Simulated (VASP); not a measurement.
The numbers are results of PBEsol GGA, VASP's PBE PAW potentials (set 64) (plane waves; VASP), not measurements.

Gaps are without spin-orbit coupling.

Problem. Order these relaxed crystals by band gap, smallest first: CsBr, Pm-3m (221); SiS2, I-42d (122); ZnCdS2, P-4m2 (115); KF, Fm-3m (225).

Solution. ZnCdS2, P-4m2 (115) (1.38 eV), SiS2, I-42d (122) (2.95 eV), CsBr, Pm-3m (221) (4.42 eV), KF, Fm-3m (225) (6.12 eV)
